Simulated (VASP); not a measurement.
Wanted: the native input for a VASP 6.6.1 run.

```
Task                   : single point
Functional             : PBE
Potentials or basis    : VASP PAW PBE potentials, release 64 (Mo_sv, Se, Ru_pv, Ir)
Cutoff                 : 520 eV
k mesh                 : 3 × 3 × 2
Occupations            : fermi-dirac, width 0.1 eV
Spin                   : no spin polarisation
Dipole correction      : no
Further INCAR settings : ALGO = Normal; EDIFF = 1e-06; NBANDS = 40
```

The structure of Mo2IrRuSe2 (a cell with a defect) lies in POSCAR:

```
Mo2IrRuSe2
1.0
    5.0439680000     -0.0461230000      0.0919190000
   -0.0444410000      4.9044450000      0.0572480000
    0.1550310000      0.1002090000      8.7065720000
Mo Se Ru Ir
2 2 1 1
Direct
    1.0050944911      0.9855120393      0.5890027816
    0.5030281128      0.4665666656      0.4146395562
    0.0136646301      0.0451328371      0.0291863659
    0.4507952841      0.5732298931      0.9859248948
    0.0503528630      0.4993630632      0.2790342834
    0.4560724673      0.0259055373      0.7014554333
```

The cell was built by a generator and needn't be a form met in nature.

The input as run:

INCAR

```
SYSTEM = Mo2IrRuSe2
  PREC = Accurate
  ENCUT = 520
  EDIFF = 1E-6
  ISMEAR = -1
  SIGMA = 0.1
  LREAL = .False.
  LASPH = .True.
  NELM = 80
  ALGO = Normal
  ISIF = 2
  LWAVE = .False.
  LCHARG = .False.
  GGA = PE
  NBANDS = 40
```

KPOINTS

```
regular mesh
0
Gamma
  3 3 2
  0 0 0
```

Potentials or basis: VASP PAW PBE potentials, release 64 (Mo_sv, Se, Ru_pv, Ir).

Launch:

```bash
$ cat potpaw_PBE.64/Mo_sv/POTCAR potpaw_PBE.64/Se/POTCAR potpaw_PBE.64/Ru_pv/POTCAR potpaw_PBE.64/Ir/POTCAR > POTCAR
$ mpirun -np 1 vasp_std > vasp.out
```

Results of the run:

The pressure is -18.9 GPa. The largest force is 1.679 eV/Å. The band gap on the k mesh is none (metal or under the smearing width).

Caveat: the k mesh is coarse (spacing up to 0.43 Å⁻¹), so the values aren't converged; so large a pressure means that the cell lies far from this level's equilibrium, or that cutoff or potentials fall short.

Run time: 78 s on 1 thread of AMD EPYC 9R45 96-Core Processor (Zen 5), on a shared host, peak memory 0.33 GiB.
